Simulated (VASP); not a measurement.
# HfS2: G0W0 gap of a sheet against vacuum, part 2 of 5

How does the G0W0 gap of a single sheet of HfS2 depend on the vacuum between its repeats?

VASP 6.6.1, plane waves and PAW; the level of theory is named at each step.

So far. Step 2 (Relaxation): At PBE, with these data sets, the largest force is down to 0.0085 eV/Å. The lattice constant was typed and isn't relaxed: the sheet is stretched, by 7.0 N/m.

### Step 3. Ground state

This step: PBE; plane waves and PAW (Hf_sv_GW, S_GW) (VASP 6.6.1).

The orbitals come from a self-consistent PBE run with a tight EDIFF and a narrow smearing. KPOINTS_OPT adds the bands along a path, which shows whether the mesh holds the band edges.

File INCAR:

```
SYSTEM = HfS2
PREC = Accurate
ENCUT = 330
EDIFF = 1E-08
NELM = 100
ISMEAR = 0
SIGMA = 0.01
LREAL = .FALSE.
ALGO = Normal
GGA = PE
NBANDS = 18
LASPH = .TRUE.
LORBIT = 11
LWAVE = .TRUE.
LCHARG = .FALSE.
KPAR = 8
```

File POSCAR:

```
HfS2
1.0
    4.0792851200      0.0000000000      0.0000000000
   -2.0396425600      3.5327645432      0.0000000000
    0.0000000000      0.0000000000     11.0000000000
Hf S
1 2
Direct
    0.0000000000      0.0000000000      0.5000000000
    0.3333333333      0.6666666667      0.6106890558
    0.6666666667      0.3333333333      0.3893109442
```

File KPOINTS:

```
Automatic mesh
0
Gamma
9 9 1
0 0 0
```

File KPOINTS_OPT:

```
Line mode
12
Line-mode
Reciprocal
  0.00000000   0.00000000   0.00000000 GAMMA
  0.50000000   0.00000000   0.00000000 M

  0.50000000   0.00000000   0.00000000 M
  0.33333333   0.33333333   0.00000000 K

  0.33333333   0.33333333   0.00000000 K
  0.00000000   0.00000000   0.00000000 GAMMA

  0.00000000   0.00000000   0.00000000 GAMMA
  0.00000000   0.00000000   0.50000000 A

  0.00000000   0.00000000   0.50000000 A
  0.50000000   0.00000000   0.50000000 L

  0.50000000   0.00000000   0.50000000 L
  0.33333333   0.33333333   0.50000000 H

  0.33333333   0.33333333   0.50000000 H
  0.00000000   0.00000000   0.50000000 A

  0.50000000   0.00000000   0.50000000 L
  0.50000000   0.00000000   0.00000000 M

  0.33333333   0.33333333   0.00000000 K
  0.33333333   0.33333333   0.50000000 H
```

The projector-augmented-wave data sets are Hf_sv_GW and S_GW (PBE family, release 64).

On the command line:

```console
$ mpirun -np 8 vasp_std
```

Log:

```text
[banner, memory and clock lines left out]
running    8 mpi-ranks, on    1 nodes
 distrk:  each k-point on    1 cores,    8 groups
 distr:  one band on    1 cores,    1 groups

 POSCAR found type information on POSCAR HfS
 POSCAR found :  2 types and       3 ions
 [... a notice as in an earlier step ...]

 LDA part: xc-table for (Slater+PW92), standard interpolation
 POSCAR, INCAR and KPOINTS ok, starting setup
 FFT: planning ... GRIDC
 FFT: planning ... GRID_SOFT
 FFT: planning ... GRID
 WAVECAR not read
 entering main loop
       N       E                     dE             d eps       ncg     rms          rms(c)
DAV:   1     0.154361174848E+03    0.15436E+03   -0.97608E+03   528   0.758E+02
DAV:   2    -0.182897600752E+02   -0.17265E+03   -0.17072E+03   680   0.227E+02
DAV:   3    -0.286897641596E+02   -0.10400E+02   -0.10379E+02   564   0.651E+01
DAV:   4    -0.289420952627E+02   -0.25233E+00   -0.25226E+00   760   0.873E+00
DAV:   5    -0.289435824593E+02   -0.14872E-02   -0.14871E-02   598   0.621E-01    0.724E+01
DAV:   6    -0.251471469174E+02    0.37964E+01   -0.10150E+01   516   0.136E+01    0.611E+01
DAV:   7    -0.262725760455E+02   -0.11254E+01   -0.11456E+01   578   0.146E+01    0.670E+00
DAV:   8    -0.253334097875E+02    0.93917E+00   -0.18245E+01   476   0.158E+01    0.585E+00
DAV:   9    -0.249659951559E+02    0.36741E+00   -0.23724E+00   506   0.712E+00    0.129E+01
DAV:  10    -0.249637579005E+02    0.22373E-02   -0.11833E-01   556   0.191E+00    0.104E+01
DAV:  11    -0.249648501984E+02   -0.10923E-02   -0.82958E-03   626   0.448E-01    0.379E+00
DAV:  12    -0.249643540289E+02    0.49617E-03   -0.12914E-03   574   0.161E-01    0.199E+00
DAV:  13    -0.249645151721E+02   -0.16114E-03   -0.61667E-04   612   0.106E-01    0.376E-01
DAV:  14    -0.249646565036E+02   -0.14133E-03   -0.76317E-05   626   0.450E-02    0.457E-01
DAV:  15    -0.249648081261E+02   -0.15162E-03   -0.31247E-05   500   0.251E-02    0.459E-01
DAV:  16    -0.249649547800E+02   -0.14665E-03   -0.84477E-05   572   0.398E-02    0.461E-02
DAV:  17    -0.249649660882E+02   -0.11308E-04   -0.73239E-06   616   0.132E-02    0.808E-02
DAV:  18    -0.249649695676E+02   -0.34795E-05   -0.46290E-06   590   0.998E-03    0.397E-02
DAV:  19    -0.249649692388E+02    0.32881E-06   -0.10819E-06   588   0.494E-03    0.627E-03
DAV:  20    -0.249649692176E+02    0.21188E-07   -0.11467E-07   642   0.169E-03    0.312E-03
DAV:  21    -0.249649692047E+02    0.12899E-07   -0.29246E-08   466   0.745E-04    0.198E-03
DAV:  22    -0.249649692091E+02   -0.44033E-08   -0.22149E-09   434   0.269E-04
   1 F= -.24964969E+02 E0= -.24964969E+02  d E =-.268919E-76
 Start KPOINTS_OPT (optional k-point list driver)
k-point batch [1-12\108]
       N       E                     dE             ncg
DAV:   1    -0.330109301719E+04   -0.66740E+04      592
DAV:   2    -0.498337090086E+04   -0.16823E+04      656
DAV:   3    -0.506975475189E+04   -0.86384E+02      582
DAV:   4    -0.507223309472E+04   -0.24783E+01      728
DAV:   5    -0.507224959539E+04   -0.16501E-01      606
DAV:   6    -0.507225009158E+04   -0.49619E-03      732
DAV:   7    -0.507225009457E+04   -0.29885E-05      600
DAV:   8    -0.507225009470E+04   -0.13186E-06      742
DAV:   9    -0.507225009470E+04   -0.18545E-08      504
[...]
k-point batch [97-108\108]
       N       E                     dE             ncg
DAV:   1    -0.321271693185E+04   -0.10617E+05      576
DAV:   2    -0.500957009586E+04   -0.17969E+04      696
DAV:   3    -0.510068516863E+04   -0.91115E+02      608
DAV:   4    -0.510300124233E+04   -0.23161E+01      686
DAV:   5    -0.510301441117E+04   -0.13169E-01      584
DAV:   6    -0.510301476531E+04   -0.35414E-03      672
DAV:   7    -0.510301476708E+04   -0.17660E-05      584
DAV:   8    -0.510301476713E+04   -0.55684E-07      680
DAV:   9    -0.510301476713E+04   -0.23192E-09      496
 writing wavefunctions
```

Run time: 53 s. Hardware: 8 MPI ranks of AMD EPYC 7R43, shared host; peak memory 1.6 GiB; 6.2 min of CPU time.

Parts of OUTCAR (step 3):

```text
The static configuration has the point symmetry D_3d.

 Found     12 irreducible k-points:

   k-points           NKPTS =     12   k-points in BZ     NKDIM =     12   number of bands    NBANDS=     18

   dimension x,y,z NGX =    24 NGY =   24 NGZ =   70
   dimension x,y,z NGXF=    48 NGYF=   48 NGZF=  140

   ENCUT  =  330.0 eV  24.25 Ry    4.92 a.u.   6.04  6.04 16.29*2*pi/ulx,y,z

   NELECT =      24.0000    total number of electrons

 E-fermi :  -1.5921

 k-point     1 :       0.0000    0.0000    0.0000
  band No.  band energies     occupation
    ...
      8      -4.7488      2.00000
      9      -4.6387      2.00000
     10      -2.0780      2.00000
     11      -2.0780      2.00000
     12      -2.0476      2.00000
     13       0.0538      0.00000
     14       0.0538      0.00000
     15       0.8091      0.00000
     16       3.3921      0.00000
     17       4.0432      0.00000
    ...

 k-point     2 :       0.1111    0.0000    0.0000
  band No.  band energies     occupation
    ...
      8      -4.6703      2.00000
      9      -4.5822      2.00000
     10      -2.6384      2.00000
     11      -2.3046      2.00000
     12      -1.9077      2.00000
     13       0.1728      0.00000
     14       0.3319      0.00000
     15       1.0998      0.00000
     16       3.1717      0.00000
     17       3.6090      0.00000
    ...

  Total       -6.3671524     -6.3671524     -0.1713302      0.0000000     -0.0000000      0.0000000
  in kB      -64.3523462    -64.3523462     -1.7316218      0.0000000     -0.0000000      0.0000000
  external PRESSURE =     -43.4787714 kB  Pullay stress =       0.0000000 kB

  energy-cutoff  :      330.00
  volume of cell :      158.52
      direct lattice vectors                 reciprocal lattice vectors
     4.079285120  0.000000000  0.000000000     0.245140992  0.141532218  0.000000000
    -2.039642560  3.532764543  0.000000000     0.000000000  0.283064435  0.000000000
     0.000000000  0.000000000 11.000000000     0.000000000  0.000000000  0.090909091

 POSITION                                       TOTAL-FORCE (eV/Angst)
 -----------------------------------------------------------------------------------
      0.00000      0.00000      5.50000         0.000000      0.000000     -0.000000
     -0.00000      2.35518      6.71758         0.000000      0.000000      0.043096
      2.03964      1.17759      4.28242        -0.000000     -0.000000     -0.043096
 -----------------------------------------------------------------------------------
    total drift:                               -0.000000      0.000000      0.000000

  FREE ENERGIE OF THE ION-ELECTRON SYSTEM (eV)
  ---------------------------------------------------
  free  energy   TOTEN  =       -24.9649692091 eV

  energy  without entropy=      -24.9649692091  energy(sigma->0) =      -24.96496921

 total charge
# of ion       s       p       d       f       tot
--------------------------------------------------
    1        3.989   5.985   1.069   0.037  11.079
    2        1.320   2.367   0.020   0.000   3.708
    3        1.320   2.367   0.020   0.000   3.708
--------------------------------------------------
tot          6.630  10.719   1.109   0.037  18.495

[... 2 parts as in an earlier step ...]

[... 7 further parts left out ...]
```

Numbers from this step:

- free energy (TOTEN): -24.96 eV
- Fermi energy: -1.592 eV
- least gap on mesh and path: 1.754 eV
- least direct gap on mesh and path: 1.967 eV

The highest empty bands on the path are converged less tightly, to about 0.1 eV. The electronic bands at the labelled points (eV, zero at the valence-band top; v1 is the highest filled band, c1 the lowest empty one):

| point | v4 | v3 | v2 | v1 | c1 | c2 | c3 | c4 |
| --- | --- | --- | --- | --- | --- | --- | --- | --- |
| Γ | -2.94 | -0.38 | -0.38 | -0.35 | 1.75 | 1.75 | 2.51 | 5.09 |
| 0.45 of the way | -2.75 | -1.68 | -1.05 | -0.06 | 1.91 | 2.55 | 3.14 | 4.37 |
| M | -2.25 | -1.65 | -1.41 | -0.64 | 1.89 | 2.45 | 2.86 | 5.41 |
| 0.55 of the way | -2.51 | -1.75 | -1.15 | -0.81 | 2.07 | 2.72 | 2.92 | 5.03 |
| K | -3.00 | -1.24 | -1.15 | -1.15 | 1.94 | 3.06 | 3.06 | 5.00 |
| 0.55 of the way | -2.71 | -1.74 | -1.30 | 0.00 | 2.13 | 2.53 | 3.10 | 4.51 |
| Γ | -2.94 | -0.38 | -0.38 | -0.35 | 1.75 | 1.75 | 2.51 | 5.09 |
| 0.45 of the way | -2.94 | -0.38 | -0.38 | -0.35 | 1.75 | 1.75 | 2.51 | 5.19 |
| A | -2.94 | -0.38 | -0.38 | -0.35 | 1.75 | 1.75 | 2.51 | 5.45 |
| 0.45 of the way | -2.75 | -1.68 | -1.05 | -0.06 | 1.91 | 2.55 | 3.14 | 4.36 |
| L | -2.25 | -1.65 | -1.41 | -0.64 | 1.89 | 2.45 | 2.86 | 5.41 |
| 0.45 of the way | -2.33 | -1.85 | -1.18 | -0.75 | 2.09 | 2.61 | 2.90 | 5.11 |
| H | -3.00 | -1.24 | -1.15 | -1.15 | 1.95 | 3.06 | 3.06 | 5.00 |
| 0.45 of the way | -2.64 | -1.72 | -1.47 | -0.09 | 2.19 | 2.71 | 2.94 | 4.66 |
| A | -2.94 | -0.38 | -0.38 | -0.35 | 1.75 | 1.75 | 2.51 | 5.45 |
| jump to L | -2.25 | -1.65 | -1.41 | -0.64 | 1.89 | 2.45 | 2.86 | 5.41 |
| 0.55 of the way | -2.25 | -1.65 | -1.41 | -0.64 | 1.89 | 2.45 | 2.86 | 5.41 |
| M | -2.25 | -1.65 | -1.41 | -0.64 | 1.89 | 2.45 | 2.86 | 5.41 |
| jump to K | -3.00 | -1.24 | -1.15 | -1.15 | 1.94 | 3.06 | 3.06 | 5.00 |
| 0.45 of the way | -3.00 | -1.24 | -1.15 | -1.15 | 1.94 | 3.06 | 3.06 | 5.00 |
| H | -3.00 | -1.24 | -1.15 | -1.15 | 1.95 | 3.06 | 3.06 | 5.00 |

The electronic bands as a text plot (rows in eV, shown from -4.2 to 4.4 only):

```
    4.2 |                              +
    3.8 |
    3.5 |
    3.1 |   +++      +++++ ++++       ++++     ++++++++++     +++
    2.8 | ++ ++++++++   ++++         +  ++++++++   +++   +  ++
    2.4 |+  +    +++      + ++ ++++++ ++   +++        ++  ++++
    2.1 | ++++++++++++++++ ++++      +++++++++++++++++++++  +++++
    1.7 |++                    +++++++                    ++
    1.3 |
    1.0 |
    0.6 |
    0.3 |
   -0.1 | *****            ****      *****           *****
   -0.4 |**    **        **    *******    **        *    ***
   -0.8 | ***    ***** **     *      **     ****  **    **  **
   -1.1 |  * *    ******    ***        **    ******   ***     ***
   -1.5 |   * ****   * ***** *        ** ****  ** **** *    **
   -1.9 |    *    ***      **           *    **      **
   -2.2 |       ****                      *****             **
   -2.6 |    ********    ****          ******* *    ***     **
   -2.9 |******     **********************    **************  ***
   -3.3 |   **            **          ***            *
   -3.6 |     **     *****               *      *****         ***
   -4.0 |       *****                     ******            **
         Γ       M    K         Γ  A        L    H        A|LM|KH
```

The cell has a gap of 1.75 eV on mesh and path; the in-plane stress times the cell height is -7.1 N/m (compression positive), so the typed lattice constant isn't this level's equilibrium. Spin-orbit coupling is left out, which can shift or reorder these edges.

### Step 4. Empty bands, box 11 Å

The next step needs empty bands that the ground-state run didn't converge, so the Hamiltonian is diagonalised exactly for NBANDS bands, in a single step. LOPTICS writes the k-derivatives of the orbitals (WAVEDER), which give the long-wavelength limit of the screening.

File INCAR:

```
SYSTEM = HfS2
PREC = Accurate
ENCUT = 330
ISMEAR = 0
SIGMA = 0.01
LREAL = .FALSE.
GGA = PE
NBANDS = 312
LASPH = .TRUE.
ALGO = Exact
NELM = 1
LWAVE = .TRUE.
LCHARG = .FALSE.
LOPTICS = .TRUE.
NEDOS = 1000
CSHIFT = 0.1
```

POSCAR is that of step 3.

KPOINTS is that of step 3.

On the command line:

```console
$ mpirun -np 8 vasp_std
```

Log:

```text
[banner, memory and clock lines left out]
running    8 mpi-ranks, on    1 nodes
 distrk:  each k-point on    8 cores,    1 groups
 distr:  one band on    1 cores,    8 groups

 POSCAR found type information on POSCAR HfS
 POSCAR found :  2 types and       3 ions
 [... a notice as in an earlier step ...]

 LDA part: xc-table for (Slater+PW92), standard interpolation
 found WAVECAR, reading the header
  number of bands has changed, file:    18 present:   312
  trying to continue reading WAVECAR, but it might fail
 POSCAR, INCAR and KPOINTS ok, starting setup
 FFT: planning ... GRIDC
 FFT: planning ... GRID_SOFT
 FFT: planning ... GRID
 reading WAVECAR
 random initialization beyond band           18
 the WAVECAR file was read successfully
 initial charge from wavefunction
 entering main loop
       N       E                     dE             d eps       ncg     rms          rms(c)
DIA:   1    -0.249649692143E+02   -0.24965E+02    0.00000E+00     0   0.000E+00
   1 F= -.24964969E+02 E0= -.24964969E+02  d E =-.347973E-45
 writing wavefunctions
 optical routines
 imaginary and real dielectric function
 recalculating local potential from charge density
 direction            1
 direction            2
 direction            3
```

Wall time 92 s (8 MPI ranks); peak memory 2.3 GiB; 11 min of CPU time.

Parts of OUTCAR (step 4):

```text
The static configuration has the point symmetry D_3d.

 Found     12 irreducible k-points:

   k-points           NKPTS =     12   k-points in BZ     NKDIM =     12   number of bands    NBANDS=    312

   NELECT =      24.0000    total number of electrons

 E-fermi :  -1.6235

 k-point     1 :       0.0000    0.0000    0.0000
  band No.  band energies     occupation
    ...
      8      -4.7488      2.00000
      9      -4.6387      2.00000
     10      -2.0780      2.00000
     11      -2.0780      2.00000
     12      -2.0475      2.00000
     13       0.0538      0.00000
     14       0.0538      0.00000
     15       0.8091      0.00000
     16       3.3919      0.00000
     17       4.0432      0.00000
    ...

 k-point     2 :       0.1111    0.0000    0.0000
  band No.  band energies     occupation
    ...
      8      -4.6703      2.00000
      9      -4.5822      2.00000
     10      -2.6383      2.00000
     11      -2.3046      2.00000
     12      -1.9076      2.00000
     13       0.1728      0.00000
     14       0.3319      0.00000
     15       1.0998      0.00000
     16       3.1717      0.00000
     17       3.6088      0.00000
    ...

  Total       -6.3672775     -6.3672775     -0.1715414     -0.0000000      0.0000000      0.0000000
  in kB      -64.3536110    -64.3536110     -1.7337565     -0.0000000      0.0000000      0.0000000
  external PRESSURE =     -43.4803262 kB  Pullay stress =       0.0000000 kB

 POSITION                                       TOTAL-FORCE (eV/Angst)
 -----------------------------------------------------------------------------------
      0.00000      0.00000      5.50000        -0.000000      0.000000     -0.000000
     -0.00000      2.35518      6.71758        -0.000000      0.000000      0.043097
      2.03964      1.17759      4.28242         0.000000     -0.000000     -0.043097
 -----------------------------------------------------------------------------------
    total drift:                               -0.000000      0.000000      0.000000

  FREE ENERGIE OF THE ION-ELECTRON SYSTEM (eV)
  ---------------------------------------------------
  free  energy   TOTEN  =       -24.9649692143 eV

  energy  without entropy=      -24.9649692143  energy(sigma->0) =      -24.96496921

 plasma frequency squared (from intraband transitions) (eV^2)
  --------------------------------------------------------------------------------------
       0.000       0.000       0.000
       0.000       0.000       0.000
       0.000       0.000       0.000

[... 8 parts as in an earlier step ...]

[... 4 further parts left out ...]
```

The gap is read on the k-mesh alone, so it is an upper bound where the band edges lie off the mesh.

This step gave:

```yaml
gap_on_the_k_mesh: 1.776 eV
least_direct_gap_on_the_k_mesh: 1.967 eV
```

WAVECAR now holds 312 bands for 24 electrons.

(Part 2 of 5 ends here.)

[Lines on the potential files, build, host, timing and source positions are cut from VASP's logs without a mark.]

[Logs are printed without paths, hosts, clocks, repeated set-up lines and the standing remarks that a program may print on its own settings, such as how far it seeks lower states.]

[Hosts, paths, dates, database ids (printed as entryN), source tags and the programs' standing remarks are cut or masked in the printed files.]

[Pressures printed for these runs are not shown converged in the cutoff: they can be off by several GPa and have the wrong sign.]

[In band tables of VASP the shares of atoms and orbitals are scaled to a sum of 1 inside the atoms' spheres.]
